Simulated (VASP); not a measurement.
# BePt (Fm-3m) in VASP: hyperfine couplings with PBE+TS

Aim: the hyperfine couplings of BePt with PBE+TS.

Everything below comes from runs of VASP 6.6.1. Logs are shortened: lines on timing, memory, paths and dates and some standing lists are left out, and cuts for length are marked.

### 1 The undisturbed crystal

It takes space group Fm-3m (No. 225, cubic). The conventional cell has a = 4.565 Å, b = 4.565 Å, c = 4.565 Å, α = 90.00°, β = 90.00°, γ = 90.00°. Be (site symmetry m-3m) has 6 Pt at 2.28 Å as nearest neighbours. Pt (site symmetry m-3m) has 6 Be at 2.28 Å as nearest neighbours.

The cell was built by a generator and needn't be a form met in nature.

### 2 Hyperfine couplings, PBE+TS, collinear spin, ferromagnetic start (cell strained at random at fixed volume)

INCAR

```
SYSTEM = BePt
ALGO     = Normal         ! electronic algorithm
EDIFF    = 1E-6           ! SCF threshold, eV
ENCUT    = 520            ! plane-wave cutoff, eV
GGA      = PE             ! functional
ISIF     = 2              ! what is computed and relaxed
ISMEAR   = -5             ! smearing method
ISPIN    = 2              ! spin polarisation
IVDW     = 2              ! dispersion correction
LASPH    = .True.         ! aspherical terms in the spheres
LCHARG   = .False.        ! write CHGCAR
LHYPERFINE= .True.       
LMAXMIX  = 4              ! l up to which the mixer works
LORBIT   = 11             ! projections on sites
LREAL    = .False.        ! projectors in reciprocal space
LWAVE    = .False.        ! write WAVECAR
MAGMOM   = 0.5 0          ! initial moments
NELM     = 80             ! most SCF steps
PREC     = Accurate       ! precision mode
SIGMA    = 0.05           ! smearing width, eV
```

KPOINTS

```
k-points
0
Gamma
  10 10 10
  0 0 0
```

POSCAR

```
BePt
1.0
    0.0218140000      2.2886950000      2.2995650000
    2.2890120000      0.0170770000      2.3043020000
    2.2847600000      2.2891800000      0.0213280000
Be Pt
1 1
Direct
    0.0000000000      0.0000000000      0.0000000000
    0.5000000000      0.5000000000      0.5000000000
```

Potentials or basis: VASP PAW PBE potentials, release 64 (Be, Pt).

Launch:

```sh
cat potpaw_PBE.64/Be/POTCAR potpaw_PBE.64/Pt/POTCAR > POTCAR
mpirun -np 1 vasp_std > vasp.out
```

OUTCAR:

```text
SYSTEM = BePt
   EDIFF = 1E-6
   ENCUT = 520
   GGA = PE
   ISIF = 2
   ISMEAR = -5
   ISPIN = 2
   IVDW = 2
   LASPH = .True.
   LORBIT = 11
   LREAL = .False.
   NELM = 80
   PREC = Accurate
  IVDW =   2

 ion  position               nearest neighbor table
   1  0.000  0.000  0.000-   2 2.28   2 2.28   2 2.28   2 2.28   2 2.29   2 2.29
   2  0.500  0.500  0.500-   1 2.28   1 2.28   1 2.28   1 2.28   1 2.29   1 2.29

  Warning from LATTYP: Got some problem with cell dimensions!
  Tried to take original basis but could not verify dimensions!
  LATTYP: Found a triclinic cell.
 ALAT       =     3.2209378148
 B/A-ratio  =     0.9964279891
 C/A-ratio  =     1.0041596605
 COS(alpha) =     0.0019303874
 COS(beta)  =     0.4936693061
 COS(gamma) =     0.5012685271

  Lattice vectors:

 A1 = (  -0.0042520000,   2.2721030000,  -2.2829740000)
 A2 = (  -2.2671980000,   2.2716180000,  -0.0047370000)
 A3 = (   2.2847600000,   2.2891800000,   0.0213280000)

Analysis of symmetry for initial positions (statically):
=====================================================================
 Subroutine PRICEL returns:
 Original cell was already a primitive cell.

 Routine SETGRP: Setting up the symmetry group for a
 triclinic supercell.

 Subroutine GETGRP returns: Found  2 space group operations
 (whereof  2 operations were pure point group operations)
 out of a pool of  2 trial point group operations.

The static configuration has the point symmetry S_2 .

Analysis of symmetry for dynamics (positions and initial velocities):
=====================================================================
 Subroutine PRICEL returns:
 Original cell was already a primitive cell.

 Routine SETGRP: Setting up the symmetry group for a
 triclinic supercell.

 Subroutine GETGRP returns: Found  2 space group operations
 (whereof  2 operations were pure point group operations)
 out of a pool of  2 trial point group operations.

The dynamic configuration has the point symmetry S_2 .

Analysis of structural, dynamic, and magnetic symmetry:
=====================================================================
 Subroutine PRICEL returns:
 Original cell was already a primitive cell.

 Routine SETGRP: Setting up the symmetry group for a
 triclinic supercell.

 Subroutine GETGRP returns: Found  2 space group operations
 (whereof  2 operations were pure point group operations)
 out of a pool of  2 trial point group operations.

The overall configuration has the point symmetry S_2 .

 Subroutine INISYM returns: Found  2 space group operations
 (whereof  2 operations are pure point group operations),
 and found     1 'primitive' translations

----------------------------------------------------------------------------------------

                                     Primitive cell

  volume of cell :      23.7826

  direct lattice vectors                    reciprocal lattice vectors
     0.021814000  2.288695000  2.299565000    -0.221784065  0.219318359  0.218687084
     2.289012000  0.017077000  2.304302000     0.219290941 -0.220896484  0.217772086
     2.284760000  2.289180000  0.021328000     0.220101193  0.219213612 -0.220265305

  length of vectors
     3.244472198  3.248026365  3.234335823     0.380936681  0.379879527  0.380809595

  position of ions in fractional coordinates (direct lattice)
     0.000000000  0.000000000  0.000000000
     0.500000000  0.500000000  0.500000000

  ion indices of the primitive-cell ions
   primitive index   ion index
                 1           1
                 2           2

----------------------------------------------------------------------------------------

 KPOINTS: k-points

Automatic generation of k-mesh.
 Grid dimensions read from file:
 generate k-points for:   10   10   10

 Generating k-lattice:

  Cartesian coordinates                     Fractional coordinates (reciprocal lattice)
    -0.022178406  0.021931836  0.021868708     0.100000000  0.000000000  0.000000000
     0.021929094 -0.022089648  0.021777209     0.000000000  0.100000000  0.000000000
     0.022010119  0.021921361 -0.022026530     0.000000000  0.000000000  0.100000000

  Length of vectors
     0.038093668  0.037987953  0.038080959

  Shift w.r.t. Gamma in fractional coordinates (k-lattice)
     0.000000000  0.000000000  0.000000000

 TETIRR: Found   3000 inequivalent tetrahedra from     6000

 Subroutine IBZKPT returns following result:
 ===========================================

[... 51 lines left out ...]
   IBRION =     -1    ionic relax: 0-MD 1-quasi-New 2-CG
   NFREE  =      0    steps in history (QN), initial steepest desc. (CG)
   ISIF   =      2    stress and relaxation
   ISYM   =      2    0-nonsym 1-usesym 2-fastsym
   POTIM  = 0.5000    time-step for ionic-motion
   TEBEG  =    0.0;   TEEND  =   0.0 temperature during run
   PSTRESS=    0.0 pullay stress
   NELECT =      12.0000    total number of electrons
   NUPDOWN=      -1.0000    fix difference up-down
   EMIN   =  10.00;   EMAX   =-10.00  energy-range for DOS
   EFERMI =   0.00;   METHOD = LEGACY
   ISMEAR =    -5;   SIGMA  =   0.05  broadening in eV -4-tet -1-fermi 0-gaus
   EFERMI_NEDOS =   21; number of points for ismear=-14 and -15
   IALGO  =     38    algorithm
   IMIX   =      4    mixing-type and parameters
     AMIX     =   0.40;   BMIX     =  1.00
     AMIX_MAG =   1.60;   BMIX_MAG =  1.00
  volume/ion in A,a.u.               =      11.89        80.25
  Fermi-wavevector in a.u.,A,eV,Ry     =   1.303314  2.462905 23.111212  1.698626
  Thomas-Fermi vector in A             =   2.434324
   LORBIT       =     11    0 simple, 1 ext, 2 COOP (PROOUT), +10 PAW based schemes
   GGA     = PE    functional components
   LHFCALC =     F    Hartree Fock is set to
   AEXX    =    0.0000 exact exchange contribution
   IVDW    =     2    specifies the selected vdW correction
   LEPSILON=     F    determine dielectric tensor
   LRPA    =     F    only Hartree local field effects (RPA)
 spin polarized calculation
 Fermi weights with tetrahedron method with Bloechl corrections
  energy-cutoff  :      520.00
  volume of cell :       23.78
 maximum number of plane-waves:       653
   NGX = 13   NGY = 13   NGZ = 13

 number of electron      12.0000000 magnetization       0.0035694

 number of electron      12.0000000 magnetization      -0.0000271

 Free energy of the ion-electron system (eV)
  ---------------------------------------------------
  ext. energy  EPLUGINS =         0.00000000
  ---------------------------------------------------
  free energy    TOTEN  =       -10.30883119 eV

  energy without entropy =      -10.30883119  energy(sigma->0) =      -10.30883119

 E-fermi :   9.4709     XC(G=0): -12.2403

 val. band max:        9.3798965875   @ k =  -0.2000  -0.4000   0.3000
 cond. band min:       9.2410968760   @ k =  -0.1000   0.5000   0.1000
 fundamental gap:     -0.1387997115
 Fermi energy:         9.4709142616

 spin component 1

 k-point     1 :       0.0000    0.0000    0.0000
  band No.  band energies     occupation
      1      -0.9608      1.00000
      2       5.4871      1.00000
      3       5.5784      1.00000
      4       5.6127      1.00000
      5       6.2179      1.00000
      6       6.2386      1.00000
      7      15.0270      0.00000
      8      15.2185      0.00000
      9      15.2588      0.00000
     10      21.1718      0.00000
[... 287 lines left out ...]
 k-point    24 :      -0.3000    0.2000    0.0000
  band No.  band energies     occupation
      1       2.3034      1.00000
      2       4.2617      1.00000
      3       4.7170      1.00000
      4       4.8010      1.00000
      5       6.8381      1.00000
      6       8.0725      1.00000
      7      11.7796      0.00000
      8      14.3561      0.00000
      9      19.0475      0.00000
     10      20.7235      0.00000

 [... further k-points ...]

 spin component 2

 k-point     1 :       0.0000    0.0000    0.0000
  band No.  band energies     occupation
      1      -0.9608      1.00000
      2       5.4871      1.00000
      3       5.5784      1.00000
      4       5.6127      1.00000
      5       6.2179      1.00000
      6       6.2387      1.00000
      7      15.0269      0.00000
      8      15.2185      0.00000
      9      15.2587      0.00000
     10      21.1719      0.00000
[... 287 lines left out ...]
 k-point    24 :      -0.3000    0.2000    0.0000
  band No.  band energies     occupation
      1       2.3033      1.00000
      2       4.2617      1.00000
      3       4.7170      1.00000
      4       4.8010      1.00000
      5       6.8381      1.00000
      6       8.0725      1.00000
      7      11.7796      0.00000
      8      14.3561      0.00000
      9      19.0475      0.00000
     10      20.7235      0.00000

 [... further k-points ...]

------------------------ aborting loop because EDIFF is reached ----------------------------------------

  Hirshfeld charges:
            ion         q(e)
   ------------------------------
      1     Be      -0.12021094
      2     Pt       0.12021094

  Tkatchenko/Scheffler method for vdW energy calculation

  Number of pair interactions contributing to vdW energy:   65890

  Edisp (eV):   -0.90703

  FORCE on cell =-STRESS in cart. coord.  units (eV):
  Direction    XX          YY          ZZ          XY          YZ          ZX
  --------------------------------------------------------------------------------------
  -------------------------------------------------------------------------------------
  Total       0.87571     0.80504     0.62530     0.07178     0.06410     0.09760
  in kB      58.99442    54.23361    42.12525     4.83598     4.31841     6.57485
  external pressure =       51.78 kB  Pullay stress =        0.00 kB

 VOLUME and BASIS-vectors are now :
 -----------------------------------------------------------------------------
  energy-cutoff  :      520.00
  volume of cell :       23.78
      direct lattice vectors                 reciprocal lattice vectors
     0.021814000  2.288695000  2.299565000    -0.221784065  0.219318359  0.218687084
     2.289012000  0.017077000  2.304302000     0.219290941 -0.220896484  0.217772086
     2.284760000  2.289180000  0.021328000     0.220101193  0.219213612 -0.220265305

 POSITION                                       TOTAL-FORCE (eV/Angst)
 -----------------------------------------------------------------------------------
      0.00000      0.00000      0.00000         0.000000      0.000000     -0.000000
      2.29779      2.29748      2.31260         0.000000      0.000000      0.000000
 -----------------------------------------------------------------------------------
    total drift:                               -0.000000     -0.000000      0.000000

  FREE ENERGIE OF THE ION-ELECTRON SYSTEM (eV)
  ---------------------------------------------------
  free  energy   TOTEN  =       -11.2158645255 eV

  energy  without entropy=      -11.2158645255  energy(sigma->0) =      -11.21586453

 Fermi contact (isotropic) hyperfine coupling parameter (MHz)
 -------------------------------------------------------------
  ion      A_pw      A_1PS     A_1AE     A_1c      A_tot
 -------------------------------------------------------------
   1      -0.000    -0.000     0.005     0.001     0.005
   2       0.000     0.000     0.012    -0.008     0.012
 -------------------------------------------------------------

 Dipolar hyperfine coupling parameters (MHz)
 ---------------------------------------------------------------------
  ion      A_xx      A_yy      A_zz      A_xy      A_xz      A_yz
 ---------------------------------------------------------------------
   1      -0.000     0.000     0.000     0.000     0.000     0.000
   2       0.000    -0.000    -0.000    -0.000    -0.000    -0.000
 ---------------------------------------------------------------------

 Total hyperfine coupling parameters after diagonalization (MHz)
 (convention: |A_zz| > |A_xx| > |A_yy|)
 ----------------------------------------------------------------------
  ion      A_xx      A_yy      A_zz     asymmetry (A_yy - A_xx)/ A_zz
 ----------------------------------------------------------------------
   1       0.005     0.005     0.005      -0.000
   2       0.012     0.012     0.012      -0.033
 ---------------------------------------------------------------------

 total charge

# of ion       s       p       d       tot
------------------------------------------
    1        0.474   0.681   0.000   1.155
    2        0.708   0.509   8.288   9.505
--------------------------------------------------
tot          1.182   1.190   8.288  10.660

 magnetization (x)

# of ion       s       p       d       tot
------------------------------------------
    1       -0.000   0.000   0.000   0.000
    2       -0.000  -0.000   0.000  -0.000
--------------------------------------------------
tot         -0.000   0.000   0.000   0.000
```

Run time: 2.3 min. Hardware: 1 thread of Intel Xeon 6975P-C (Granite Rapids), shared host; peak memory 0.32 GiB.

What came out:

```yaml
Free_energy: -11.2159 eV
Pressure: 5.2 GPa
Band_gap_on_the_k_mesh: none (metal or under the smearing width)
Net_moment: 0.00 μB per cell
Valence_electrons_inside_the_program's_atomic_spheres: Be 1.16; Pt 9.51
Hirshfeld_charges: Be -0.12; Pt +0.12 e
Dispersion_energy_per_atom: -0.454 eV
```

Stress tensor (GPa, compression positive):
```
5.90 0.48 0.66
0.48 5.42 0.43
0.66 0.43 4.21
```

Levels at points of the mesh, in eV from the Fermi level:
Spin up:
| k point | band 3 | band 4 | band 5 | band 6 | band 7 | band 8 | band 9 | band 10 |
| --- | --- | --- | --- | --- | --- | --- | --- | --- |
| (0.00, 0.00, 0.00) | -3.89 | -3.86 | -3.25 | -3.23 | 5.56 | 5.75 | 5.79 | 11.70 |
| (0.50, 0.00, 0.00) | -4.99 | -3.71 | -2.05 | -1.96 | 0.00 | 9.90 | 10.80 | 10.97 |
| (0.00, 0.50, 0.00) | -4.97 | -3.74 | -2.06 | -1.97 | -0.03 | 9.93 | 10.81 | 10.92 |
| (0.50, 0.50, 0.00) | -3.13 | -2.39 | -1.54 | -1.53 | 1.78 | 2.00 | 2.17 | 11.40 |
| (0.00, 0.00, 0.50) | -4.98 | -3.72 | -2.04 | -1.97 | -0.01 | 9.89 | 10.83 | 10.90 |
| (0.50, 0.00, 0.50) | -3.08 | -2.37 | -1.55 | -1.52 | 1.83 | 1.91 | 2.16 | 11.34 |
| (0.00, 0.50, 0.50) | -3.06 | -2.37 | -1.54 | -1.53 | 1.85 | 1.93 | 2.09 | 11.33 |
| (0.50, 0.50, 0.50) | -4.97 | -3.85 | -2.06 | -2.03 | -0.14 | 10.06 | 10.83 | 10.93 |
Spin down:
| k point | band 4 | band 5 | band 6 | band 7 | band 8 | band 9 |
| --- | --- | --- | --- | --- | --- | --- |
| (0.00, 0.00, 0.00) | -3.86 | -3.25 | -3.23 | 5.56 | 5.75 | 5.79 |
| (0.50, 0.00, 0.00) | -3.71 | -2.05 | -1.96 | 0.00 | 9.90 | 10.80 |
| (0.00, 0.50, 0.00) | -3.74 | -2.06 | -1.97 | -0.03 | 9.93 | 10.81 |
| (0.50, 0.50, 0.00) | -2.39 | -1.54 | -1.53 | 1.78 | 2.00 | 2.17 |
| (0.00, 0.00, 0.50) | -3.72 | -2.04 | -1.97 | -0.01 | 9.89 | 10.83 |
| (0.50, 0.00, 0.50) | -2.37 | -1.55 | -1.52 | 1.83 | 1.91 | 2.16 |
| (0.00, 0.50, 0.50) | -2.37 | -1.54 | -1.53 | 1.85 | 1.93 | 2.09 |
| (0.50, 0.50, 0.50) | -3.85 | -2.06 | -2.03 | -0.14 | 10.06 | 10.83 |

Hyperfine coupling, principal values (MHz):
```csv
atom,values
1 Be,"0.0, 0.0, 0.0"
2 Pt,"0.0, 0.0, 0.0"
```

Caveat: atom-pairwise D2, TS and ULG terms overbind metals; pairwise dispersion overbinds metals, which lowers pressure and volume; tetrahedron occupations give inexact forces and stress in metals. Spin-orbit coupling is left out, which matters for the levels of Pt.

### 3 The reference run

An earlier run on the cell as given: functional PBE; potentials or basis VASP PAW PBE potentials, release 64 (Be, Pt); cutoff 520 eV; k mesh 10 × 10 × 10; occupations fermi-dirac, width 0.05 eV; no spin polarisation.

- Pressure: 12.0 GPa
- Band gap on the k mesh: none (metal or under the smearing width)
